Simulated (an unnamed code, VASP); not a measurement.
# Zn10In18O37 (partly crystallised 47In2O3-53ZnO (mol %)): VASP beside the unnamed code, part 2 of 2

Wanted: the spread between two codes on one cell, functional and k mesh. The structure shown is the start of the unnamed-code relaxation below; VASP solves that cell, so the two are compared at the walk's first step.

VASP 6.6.1 and the unnamed code.

So far: Set-up; the unnamed code: relaxation, PBE.

## 3. VASP: single point, PBE, start cell

Level of this step: PBE; plane waves and PAW (In_d, Zn, O) (VASP).

The same cell, functional, mesh and smearing now go to VASP, with its own data sets.

Lines of VASP's logs that name or quote its potential files are left out.

File INCAR:

```
SYSTEM = Zn10In18O37
PREC = Accurate
ENCUT = 520
EDIFF = 1E-06
NELM = 120
ISMEAR = -1
SIGMA = 0.025
LREAL = Auto
ALGO = Normal
GGA = PE
NBANDS = 336
LORBIT = 11
LWAVE = .FALSE.
LCHARG = .FALSE.
ISIF = 2
LASPH = .TRUE.
GGA_COMPAT = .FALSE.
EFERMI = MIDGAP
KPAR = 8
```

File POSCAR:

```
Zn10In18O37
1.0
    9.6807200000      0.4262300000      0.1381800000
    0.4262300000      9.4504200000      0.0175000000
    0.1381800000      0.0175000000      9.3795800000
In Zn O
18 10 37
Direct
    0.7873015205      0.5587150986      0.3163503229
    0.0492876776      0.0784259897      0.1847755415
    0.2933648261      0.5468629066      0.9185691414
    0.2648158974      0.9133091133      0.4784462449
    0.6025571196      0.9050387142      0.4672064719
    0.9485383542      0.5813242268      0.9797941695
    0.7584907753      0.0629540950      0.7123336064
    0.9372214596      0.8788308483      0.4518555414
    0.2416865965      0.5420241679      0.4759934158
    0.3961347887      0.2469812928      0.5873439879
    0.9686357138      0.2524272536      0.4625619100
    0.1379040548      0.7287350369      0.2039421333
    0.0652382382      0.3719223138      0.7412247392
    0.4199442953      0.0674787101      0.2002852174
    0.0968543620      0.8797112483      0.8215422991
    0.7650925612      0.9239277740      0.0908047880
    0.6232739220      0.5755848344      0.9670585756
    0.4707463608      0.6729409450      0.6730979214
    0.1380935961      0.3872060235      0.1817610300
    0.4477942922      0.9158668980      0.8348450692
    0.2353374701      0.1644857153      0.9390295267
    0.7953241716      0.2465192512      0.0399152221
    0.4603094263      0.4195840310      0.2318282613
    0.6990406351      0.2037227030      0.3361601924
    0.7123050505      0.3814937120      0.6467664382
    0.5350223244      0.2275371927      0.9163084823
    0.4691842952      0.7405915779      0.2467496158
    0.8083364793      0.7027019939      0.6933579948
    0.2350762074      0.1864669830      0.1549807132
    0.8206540222      0.1098989529      0.1840784764
    0.4269955161      0.0668884588      0.9644384089
    0.0759221348      0.0439138191      0.4306099620
    0.4460852886      0.7111351556      0.9050954381
    0.5924425887      0.9045611334      0.2343182172
    0.4171668282      0.0631293364      0.4509851320
    0.4703445351      0.4189277676      0.9818111852
    0.7968888827      0.4304553756      0.9861692022
    0.7608983737      0.3749093470      0.4360854270
    0.9706513645      0.5811284200      0.2040928962
    0.9208780590      0.8859510735      0.6905372017
    0.1321311167      0.7142159606      0.9737689047
    0.8909475718      0.2510017319      0.6788359750
    0.7603105388      0.0498109291      0.4799221925
    0.4477938234      0.7506513219      0.4666613485
    0.1295624101      0.4125406723      0.9596567868
    0.9663199875      0.5778140200      0.7565863460
    0.2439325283      0.2242812683      0.7415117181
    0.7201976043      0.0916765906      0.9284508213
    0.9639148559      0.8767147170      0.2187585945
    0.6605588473      0.5666067153      0.7244896212
    0.4233273158      0.4095317514      0.4467511153
    0.9848561194      0.2914245751      0.2480081892
    0.7812124739      0.7312242747      0.4655598263
    0.6070313004      0.8856344624      0.6941378838
    0.2668399009      0.5325264278      0.2266528832
    0.5953472281      0.5781382861      0.2054588265
    0.1327555961      0.7408621165      0.4432811218
    0.1111936817      0.3883086940      0.5214668306
    0.0718730626      0.0510576208      0.9571190898
    0.5831364793      0.2356567787      0.7025259348
    0.5508349740      0.2324223151      0.2073779671
    0.3017836408      0.8708768295      0.2353686617
    0.7728866710      0.7393260202      0.9732060833
    0.2824246984      0.8813886505      0.7045251764
    0.3075570807      0.5448397729      0.6940147711
```

File KPOINTS:

```
Automatic mesh
0
Gamma
2 2 2
0 0 0
```

Potentials, in the order of the species: In_d, Zn and O (PBE family, release 64).

On the command line:

```console
mpirun -np 8 vasp_std
```

Numbers of over 12 decimals in the logs are rounded to 6 here.

Log:

```text
[banner, memory and clock lines left out]
running    8 mpi-ranks, on    1 nodes
[...]
|                                                                             |
|           W    W    AA    RRRRR   N    N  II  N    N   GGGG   !!!           |
|           W    W   A  A   R    R  NN   N  II  NN   N  G    G  !!!           |
|           W    W  A    A  R    R  N N  N  II  N N  N  G       !!!           |
|           W WW W  AAAAAA  RRRRR   N  N N  II  N  N N  G  GGG   !            |
|           WW  WW  A    A  R   R   N   NN  II  N   NN  G    G                |
|           W    W  A    A  R    R  N    N  II  N    N   GGGG   !!!           |
|                                                                             |
|     For optimal performance we recommend to set                             |
|       NCORE = 2 up to number-of-cores-per-socket                            |
|     NCORE specifies how many cores store one orbital (NPAR=cpu/NCORE).      |
|     This setting can greatly improve the performance of VASP for DFT.       |
|     The default, NCORE=1 might be grossly inefficient on modern             |
|     multi-core architectures or massively parallel machines. Do your        |
|     Unfortunately you need to use the default for GW and RPA                |
|     calculations (for HF NCORE is supported but not extensively tested      |
|     yet).                                                                   |
|                                                                             |

 LDA part: xc-table for (Slater+PW92), standard interpolation
 POSCAR, INCAR and KPOINTS ok, starting setup
[...]
entering main loop
       N       E                     dE             d eps       ncg     rms          rms(c)
DAV:   1     0.101137888838E+05    0.10114E+05   -0.23840E+05  5376   0.245E+03
DAV:   2     0.242420090461E+04   -0.76896E+04   -0.74207E+04  5376   0.738E+02
DAV:   3     0.467274731036E+02   -0.23775E+04   -0.22267E+04  5432   0.336E+02
DAV:   4    -0.374302368353E+03   -0.42103E+03   -0.41096E+03  7160   0.139E+02
[...]
DAV:  22    -0.330675695044E+03    0.11125E-05   -0.14512E-06  3152   0.994E-03    0.201E-02
DAV:  23    -0.330675693086E+03    0.19582E-05   -0.84670E-06  6504   0.197E-02    0.957E-03
DAV:  24    -0.330675693683E+03   -0.59643E-06   -0.26297E-06  3656   0.785E-03
   1 F= -.33067569E+03 E0= -.33067565E+03  d E =-.829526E-04
```

Parts of OUTCAR (step 3):

```text
  Total       26.5765447     27.8922111     26.5797365     -0.1991420     -0.2651866     -0.3707497
  in kB       49.7304259     52.1923203     49.7363983     -0.3726374     -0.4962210     -0.6937523
  external PRESSURE =      50.5530482 kB  Pullay stress =       0.0000000 kB

 POSITION                                       TOTAL-FORCE (eV/Angst)
 -----------------------------------------------------------------------------------
      7.90350      5.62120      3.08580        -0.012134     -0.022433     -0.011113
      0.53610      0.76540      1.74130         0.082539     -0.094286      0.008697
      3.20000      5.30920      8.66590         0.003648      0.019191      0.111309
      3.01900      8.75240      4.54020        -0.064492      0.074227      0.038690
      6.28350      8.81800      4.48130         0.024232      0.008012     -0.072018
      9.56570      5.91520      9.33130         0.039199      0.031951      0.051167
      7.46800      0.93070      6.78730         0.054317     -0.001424      0.005407
      9.51000      8.71270      4.38310        -0.049125     -0.051828      0.036434
      2.63650      5.23370      4.50750        -0.019048      0.166550     -0.064507
      4.02130      2.51320      5.56810        -0.061510     -0.011506     -0.013222
      9.54860      2.80650      4.47690        -0.086705     -0.123033      0.042514
      1.67380      6.94920      1.94470         0.075739     -0.002807     -0.043636
      0.89250      3.55560      6.96790        -0.064749     -0.069095      0.136151
      4.12180      0.82020      1.93780        -0.004937     -0.092458      0.057865
[...]
-----------------------------------------------------------------------------------
    total drift:                                0.051149      0.070124      0.037751

  FREE ENERGIE OF THE ION-ELECTRON SYSTEM (eV)
  ---------------------------------------------------
  free  energy   TOTEN  =      -330.6756936827 eV

  energy  without entropy=     -330.6756107301  energy(sigma->0) =     -330.67565221

[... 2 further parts left out ...]
```

The run ends at a pressure of 5.06 GPa, with forces up to 0.33 eV/Å.

## 4. Side by side

Known differences besides the potentials themselves: the cutoff is 420 eV in the unnamed code and 520 eV in VASP (PREC = Accurate, projectors in real space). Total energies have different zeros and are not compared.

Forces on 8 of the 65 atoms, those with the largest forces and the largest differences (eV/Å; atoms numbered as in POSCAR):

```csv
atom,"unnamed code x, y, z","VASP x, y, z"
O30,"0.022, -0.035, 0.153","0.055, -0.105, 0.217"
O33,"-0.086, 0.123, 0.157","-0.099, 0.118, 0.199"
O37,"0.068, -0.018, -0.055","0.086, 0.065, -0.084"
O46,"0.066, 0.097, -0.195","0.101, 0.096, -0.211"
O51,"0.232, 0.039, -0.058","0.272, 0.046, -0.061"
O52,"-0.186, 0.138, -0.120","-0.270, 0.140, -0.127"
O62,"-0.093, 0.110, -0.104","-0.153, 0.150, -0.123"
O65,"-0.150, -0.141, -0.007","-0.179, -0.164, -0.013"
```

The forces differ by 21 meV/Å r.m.s., which is 23.9 % of the r.m.s. force of 0.087 eV/Å (both taken over all components).

## 5. Outcome

| Item | Value |
| --- | --- |
| r.m.s. force difference (single point, PBE, start cell) | 21 meV/Å |

In words: The r.m.s. force difference is 21 meV/Å (single point, PBE, start cell), beyond the 12 meV/Å picked in this series as the mark of a large difference. What causes the difference of the single point, PBE, start cell pair stays open here. VASP runs on this material, other cells and data sets included, that failed, so that no pair exists: single point, PBE (timeout). Such differences can come from data sets, numerical settings and the points named under the comparisons, not from the functional's error against experiment.

[Lines on the potential files, build, host, timing and source positions are cut from VASP's logs without a mark.]

[Logs are printed without paths, hosts, clocks, repeated set-up lines and the standing remarks that a program may print on its own settings, such as how far it seeks lower states.]

[Hosts, paths, dates, database ids (printed as entryN), source tags and the programs' standing remarks are cut or masked in the printed files.]

[VASP runs that did not converge can be left out without a line of their own.]
